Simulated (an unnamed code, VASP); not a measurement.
# One calculation of HfHSeS, two programs

```
CELL_PARAMETERS angstrom
3.67547 0.00000 0.00000
-1.83773 3.18305 0.00000
0.00000 0.00000 20.03586
ATOMIC_POSITIONS crystal
Hf 0.00000 0.00000 0.28123
S 0.33333 0.66667 0.35116
Se 0.66667 0.33333 0.19964
H 0.33333 0.66667 0.50089
```

Alike in both runs: task single point; functional PBE; dispersion D3(BJ); k mesh 9 × 9 × 1; occupations gaussian, width 0.05 eV; collinear spin.

|  | VASP | unnamed code |
| --- | --- | --- |
| version | VASP 6.6.1 | unnamed code |
| potentials or method | VASP PAW PBE potentials, release 64 (Hf_pv, S, Se, H) | scalar-relativistic, plane waves, PAW |
| plane-wave cutoff (eV) | 520 | 420 |
| valence electrons in the cell | 23 | 49 |

The unnamed code gave:

```
gap on the k mesh at the Fermi level (eV)                     : 0.73
least direct gap on the mesh (eV)                             : 1.60
rms of the force components (eV/Å)                            : 0.003
net moment per atom (μB)                                      : 0.25
size of the moment on the site where the two differ most (μB) : 0.86
```

Q: What did VASP give for the same quantities?

A: gap on the k mesh at the Fermi level (eV): 0.75; least direct gap on the mesh (eV): 1.61; rms of the force components (eV/Å): 0.023; net moment per atom (μB): 0.25; size of the moment on the site where the two differ most (μB): 0.38.

Site moments also hang on the region over which each program counts them. Atom by atom the forces differ by 0.022 eV/Å (rms over components). The two sets of potentials don't hold the same shells in valence.

Caveats: spin-orbit coupling is left out, which moves the levels of the heavy elements.

Run times:

|  | VASP | unnamed code |
| --- | --- | --- |
| wall time | not given | 25 s |
| run on | 1 core | 1 thread |
| processor | Intel Xeon Platinum 8488C (Sapphire Rapids) | Intel Xeon Platinum 8259CL (Skylake/Cascade Lake) |
| launch command | `mpirun -np 1 vasp_std > vasp.out` | `dft run input.yaml --threads 1 --pin off --max-ram 3072MiB --backend cpu --events-out ev --progress --plain --runs-dir out` |

Each run was timed once on a host shared with other jobs, which can slow it. A time includes anything else that the run computed. The unnamed code was a development build.
